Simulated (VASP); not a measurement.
Method: PBE GGA, VASP's PBE PAW potentials (set 64) (plane waves; VASP).

Input for VASP

POSCAR:
```
Si on Ag
1
    7.6805940000     0.0000000000     0.0000000000
   -3.8402970000     6.6515890000     0.0000000000
    0.0000000000     0.0000000000    31.3391640000
Ag Si
28 24
Direct
  1.0000000000   0.0000000000   0.2353532276
  0.2383835036   0.0462726386   0.3121411744
  0.1927870719   0.2320612830   0.3891936298
  1.0000000000   0.0000000000   0.4722331913
  0.1425486962   0.4283787410   0.2353862061
  0.3790540419   0.4738816635   0.3117595724
  0.3333330000   0.6666670000   0.3871653739
  0.1467356344   0.4252936719   0.4620240346
  0.2858300448   0.8574513038   0.2353862061
  0.5261183365   0.9051723785   0.3117595724
  0.4774763761   0.0944056389   0.3883888662
  0.2785580376   0.8532643656   0.4620240346
  0.4281171539   0.2851515243   0.2354450157
  0.6666670000   0.3333330000   0.3118028004
  0.6169292628   0.5225236239   0.3883888662
  0.4321988730   0.2900062880   0.4673169374
  0.5716212590   0.7141699552   0.2353862061
  0.8078891350   0.7616164964   0.3121411744
  0.7679387170   0.9607257889   0.3891936298
  0.5747063281   0.7214419624   0.4620240346
  0.7148484757   0.1429656296   0.2354450157
  0.9537273614   0.1921108650   0.3121411744
  0.9055943611   0.3830707372   0.3883888662
  0.7099937120   0.1421925850   0.4673169374
  0.8570343704   0.5718828461   0.2354450157
  0.0948276215   0.6209459581   0.3117595724
  0.0392742111   0.8072129281   0.3891936298
  0.8578074150   0.5678011270   0.4673169374
  0.5054852219   0.5053720126   0.5623400617
  0.1714241896   0.3287889612   0.5377905682
  0.3333330000   0.6666670000   0.6624884974
  0.5006410278   0.5003085180   0.6381466693
  0.1672871018   0.3348772026   0.7602375705
  0.3333330000   0.6666670000   0.7386982272
  0.4946279874   0.0001132093   0.5623400617
  0.1573657716   0.8285758104   0.5377905682
  0.3345565914   0.1674869548   0.6634266571
  0.4996914820   0.0003325098   0.6381466693
  0.1675911008   0.8327128982   0.7602375705
  0.3323171695   0.1664902542   0.7399128842
  0.9998867907   0.4945147781   0.5623400617
  0.6666670000   0.3333330000   0.5367350975
  0.8329293634   0.6654434086   0.6634266571
  0.9996674902   0.4993589722   0.6381466693
  0.6666670000   0.3333330000   0.7594100083
  0.8341720847   0.6676828305   0.7399128842
  1.0000000000   0.0000000000   0.5654413691
  0.6712110388   0.8426342284   0.5377905682
  0.8325130452   0.1670706366   0.6634266571
  1.0000000000   1.0000000000   0.6406066649
  0.6651227974   0.8324088992   0.7602375705
  0.8335097458   0.1658279153   0.7399128842
```

### INCAR
```
ALGO = Normal
DIPOL = 0.5 0.5 0.5
EDIFF = 1E-6
ENCUT = 350
GGA = PE
IDIPOL = 3
ISMEAR = 1
LASPH = .TRUE.
LCHARG = .FALSE.
LDIPOL = .TRUE.
LMAXMIX = 4
LORBIT = 11
LREAL = Auto
LVHAR = .TRUE.
LWAVE = .FALSE.
NELM = 100
NELMIN = 4
PREC = Normal
SIGMA = 0.1
SYMPREC = 1E-4
SYSTEM = Si on Ag
```

**KPOINTS**
```
Automatic mesh
0
Gamma
4 4 1
0 0 0
```

POTCAR, in this order: Ag Si (PBE.64 set). Program: vasp_std. Read from the step before: WAVECAR.

Output

### OSZICAR
```
       N       E                     dE             d eps       ncg     rms          rms(c)
DAV:   1    -0.197315370685E+03   -0.19732E+03   -0.20246E-01  3086   0.922E-01    0.105E+00
DAV:   2    -0.210044107939E+03   -0.12729E+02   -0.34544E+01  3168   0.193E+01    0.750E+00
DAV:   3    -0.197315992578E+03    0.12728E+02   -0.13591E+01  3608   0.176E+01    0.145E+00
DAV:   4    -0.197273774774E+03    0.42218E-01   -0.65252E-01  2144   0.190E+00    0.672E-01
DAV:   5    -0.197256651866E+03    0.17123E-01   -0.88471E-02  2232   0.763E-01    0.276E-01
DAV:   6    -0.197253470695E+03    0.31812E-02   -0.10390E-02  2224   0.278E-01    0.130E-01
DAV:   7    -0.197253781832E+03   -0.31114E-03   -0.12387E-03  2120   0.195E-01    0.127E-01
DAV:   8    -0.197253427498E+03    0.35433E-03   -0.23449E-04  2216   0.445E-02    0.939E-02
DAV:   9    -0.197253054009E+03    0.37349E-03   -0.74330E-04  2272   0.441E-02    0.211E-02
DAV:  10    -0.197253042017E+03    0.11992E-04   -0.93493E-05  2160   0.168E-02    0.108E-02
DAV:  11    -0.197253041749E+03    0.26809E-06   -0.83339E-06  1848   0.660E-03
   1 F= -.19725304E+03 E0= -.19725649E+03  d E =0.103502E-01
```

### OUTCAR
```
------------------------ aborting loop because EDIFF is reached ----------------------------------------
  FORCE on cell =-STRESS in cart. coord.  units (eV):
  Direction    XX          YY          ZZ          XY          YZ          ZX
  --------------------------------------------------------------------------------------
  Total        5.1038764      5.1038756      3.1031488     -0.0000016      0.0000000      0.0000000
  in kB        5.1074381      5.1074373      3.1053143     -0.0000016      0.0000000      0.0000000
  external PRESSURE =       4.4400632 kB  Pullay stress =       0.0000000 kB
  volume of cell :     1601.06
      direct lattice vectors                 reciprocal lattice vectors
     7.680594000  0.000000000  0.000000000     0.130198263  0.075170008  0.000000000
    -3.840297000  6.651589000  0.000000000     0.000000000  0.150340016  0.000000000
     0.000000000  0.000000000 31.339164000     0.000000000  0.000000000  0.031908956
 POSITION                                       TOTAL-FORCE (eV/Angst)
 -----------------------------------------------------------------------------------
      0.00000      0.00000      7.37577         0.000000      0.000000      0.029281
      1.65323      0.30779      9.78224        -0.016403     -0.000385     -0.014559
      0.58953      1.54358     12.19700        -0.035324      0.020878     -0.027896
      0.00000      0.00000     14.79939         0.000000      0.000000     -0.083926
     -0.55024      2.84940      7.37681         0.002603      0.020198     -0.026509
      1.09151      3.15207      9.77028        -0.023993      0.031082     -0.006759
     -0.00000      4.43439     12.13344         0.000000      0.000000      0.015674
     -0.50624      2.82888     14.47945         0.002726     -0.012678      0.042278
     -1.09752      5.70341      7.37681         0.016190     -0.012353     -0.026509
      0.56477      6.02083      9.77028        -0.014922     -0.036320     -0.006759
      3.30476      0.62795     12.17178        -0.010461      0.013155     -0.019335
     -1.13730      5.67556     14.47945        -0.012343      0.003978      0.042278
      2.19313      1.89671      7.37865         0.025908      0.010009     -0.026327
      3.84030      2.21719      9.77164         0.000000      0.000000      0.026380
      2.73174      3.47561     12.17178         0.016623      0.002482     -0.019335
      2.20583      1.92900     14.64532        -0.016530     -0.031761     -0.023140
      1.64777      4.75037      7.37681        -0.018793     -0.007845     -0.026509
      3.28023      5.06596      9.78224         0.007868      0.014398     -0.014559
      2.20875      6.39035     12.19700        -0.000419     -0.041030     -0.027896
      1.64353      4.79874     14.47945         0.009617      0.008700      0.042278
      4.94143      0.95095      7.37865        -0.021622      0.017433     -0.026327
      6.58743      1.27784      9.78224         0.008535     -0.014012     -0.014559
      5.48440      2.54803     12.17178        -0.006162     -0.015637     -0.019335
      4.90711      0.94581     14.64532         0.035771      0.001565     -0.023140
      4.38633      3.80393      7.37865        -0.004286     -0.027442     -0.026327
     -1.65628      4.13028      9.77028         0.038915      0.005238     -0.006759
     -2.79829      5.36925     12.19700         0.035743      0.020152     -0.027896
      4.40795      3.77678     14.64532        -0.019241      0.030196     -0.023140
      1.94165      3.36153     17.62327         0.008707     -0.012696      0.007156
      0.05399      2.18697     16.85391        -0.027967      0.005444     -0.073414
     -0.00000      4.43439     20.76184         0.000000      0.000000      0.002056
      1.92389      3.32785     19.99898         0.014438      0.010345      0.099499
     -0.00116      2.22747     23.82521        -0.020425     -0.018528      0.061033
     -0.00000      4.43439     23.15018         0.000000      0.000000      0.024836
      3.79860      0.00075     17.62327         0.006642      0.013888      0.007156
     -1.97331      5.51135     16.85391         0.018698      0.021499     -0.073414
      1.92639      1.11405     20.79124         0.068654      0.032081      0.042399
      3.83665      0.00221     19.99898        -0.016178      0.007331      0.099499
     -1.91067      5.53886     23.82521        -0.005833      0.026953      0.061033
      1.91302      1.10742     23.18825         0.005476     -0.018983      0.006967
      5.78064      3.28931     17.62327        -0.015349     -0.001192      0.007156
      3.84030      2.21719     16.82083         0.000000      0.000000     -0.128711
      3.84189      4.42626     20.79124        -0.006544     -0.075497      0.042399
      5.76035      3.32153     19.99898         0.001740     -0.017676      0.099499
      3.84030      2.21719     23.79927         0.000000      0.000000     -0.002692
      3.84284      4.44115     23.18825        -0.019178      0.004749      0.006967
      0.00000      0.00000     17.72046         0.000000      0.000000     -0.040171
      1.91933      5.60486     16.85391         0.009269     -0.026942     -0.073414
      5.75259      1.11129     20.79124        -0.062110      0.043416      0.042399
      0.00000      0.00000     20.07608         0.000000      0.000000      0.033094
      1.91184      5.53684     23.82521         0.026258     -0.008425      0.061033
      5.76502      1.10302     23.18825         0.013702      0.014234      0.006967
 -----------------------------------------------------------------------------------
    total drift:                                0.000278     -0.000144      0.201571
  FREE ENERGIE OF THE ION-ELECTRON SYSTEM (eV)
  ---------------------------------------------------
  free  energy   TOTEN  =      -197.2530417492 eV

  energy  without entropy=     -197.2633919420  energy(sigma->0) =     -197.25649181

 total charge

# of ion       s       p       d       tot
------------------------------------------
    1        0.424   0.213   9.172   9.808
    2        0.413   0.273   9.163   9.849
    3        0.413   0.277   9.161   9.851
    4        0.378   0.280   9.156   9.814
    5        0.425   0.211   9.174   9.810
    6        0.414   0.274   9.163   9.851
    7        0.417   0.294   9.147   9.858
    8        0.439   0.320   9.133   9.892
    9        0.425   0.211   9.174   9.810
   10        0.414   0.274   9.163   9.851
   11        0.415   0.281   9.155   9.851
   12        0.439   0.320   9.133   9.892
   13        0.425   0.213   9.173   9.810
   14        0.415   0.277   9.158   9.850
   15        0.415   0.281   9.155   9.851
   16        0.396   0.278   9.162   9.836
   17        0.425   0.211   9.174   9.810
   18        0.413   0.273   9.163   9.849
   19        0.413   0.277   9.161   9.851
   20        0.439   0.320   9.133   9.892
   21        0.425   0.213   9.173   9.810
   22        0.413   0.273   9.163   9.849
   23        0.415   0.281   9.155   9.851
   24        0.396   0.278   9.162   9.836
   25        0.425   0.213   9.173   9.810
   26        0.414   0.274   9.163   9.851
   27        0.413   0.277   9.161   9.851
   28        0.396   0.278   9.162   9.836
   29        0.765   0.900   0.000   1.665
   30        0.760   0.893   0.000   1.652
   31        0.765   0.908   0.000   1.673
   32        0.763   0.931   0.000   1.694
...
```
(Selected blocks of OUTCAR.)

This is a static run at fixed geometry. Its electronic loop converged, but forces of up to 0.13 eV/Å remain, so the structure is not fully relaxed.

The cell is a stack of two materials on one in-plane lattice.
